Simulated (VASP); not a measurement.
Consider the following.

```
CELL_PARAMETERS angstrom
      1.82172    -3.15532     0.00000
      1.82172     3.15532     0.00000
      0.00000     0.00000     5.64697
ATOMIC_POSITIONS crystal
  Tb 0.27844 0.61177 0.25000
  Tb 0.66667 0.33333 0.75000
```

Level of theory: PBE GGA, VASP's PBE PAW potentials (set 64) (plane waves; VASP). Run with 480 eV cut-off, 10×10×6 Γ-centred mesh, first-order Methfessel-Paxton smearing of 0.10 eV, potentials Tb_3.

The 4f electrons are frozen in the core of the lanthanide potential, so 4f levels, which can set the real gap, and their magnetism are missing.

Q: What does the run give for the energy per atom (σ→0), largest force, band gap (on the k-mesh) with the smallest direct gap where there is one?

A: 
```yaml
band gap (on the k-mesh): none (metal, semimetal or under 0.01 eV)
energy per atom (σ→0): -4.547 eV/atom
largest_force: 0.232 eV/Å
```

The absolute energy has meaning only against runs of the same code, potentials and settings.

The compound is Tb in the hcp structure. This cell was strained or had an atom moved on purpose.
